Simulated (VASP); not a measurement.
# TaRh3: single point with PBE

Slab: TaRh3, a slab with vacuum.

```
Rh Ta
1.0
     5.53851    0.00000    0.00000
    -0.04299    3.97881    0.00000
     0.00000    0.00000   12.29461
Rh Ta
3 1
Direct
  0.86454 0.46508 0.07168
  0.06350 0.04503 0.16936
  0.38143 0.46990 0.06323
  0.60593 0.05258 0.16874
```

The cell was built by a generator and needn't be a form met in nature.

```yaml
Program: VASP 6.6.1
Task: single point
Functional: PBE
Potentials_or_basis: VASP PAW PBE potentials, release 64 (Rh_pv, Ta_pv)
Cutoff: 520 eV
k_mesh: 3 × 4 × 2
Occupations: gaussian, width 0.1 eV
Spin: no spin polarisation
```

```json
{
  "Largest force": "3.110 eV/Å",
  "Band gap on the k mesh": "none (metal or under the smearing width)"
}
```

Forces in eV/Å, atoms in the order of the input:
```
Rh  -1.119  2.463 -0.046
Rh   1.856 -2.490  0.162
Rh  -0.359  0.684  1.751
Ta  -0.378 -0.657 -1.867
```

Levels at points of the mesh, in eV from the Fermi level:
```
           k point  band 25  band 26  band 27  band 28  band 29  band 30  band 31  band 32
(0.00, 0.00, 0.00)    -0.69    -0.54    -0.31    -0.03     0.09     0.21     0.90     1.85
(0.00, 0.50, 0.00)    -0.87    -0.61    -0.39    -0.20     0.40     0.57     1.54     1.77
(0.00, 0.00, 0.50)    -0.69    -0.54    -0.31    -0.03     0.08     0.21     0.91     1.85
(0.00, 0.50, 0.50)    -0.87    -0.61    -0.39    -0.20     0.40     0.57     1.54     1.77
```

Run time: 3.8 min on 1 thread of Intel(R) Xeon(R) 6975P-C (Granite Rapids), with other jobs on the host, peak memory 0.39 GiB.

Caveat: the k mesh is coarse (spacing up to 0.39 Å⁻¹), so the values aren't converged. Spin-orbit coupling is left out, which matters for the levels of Ta.
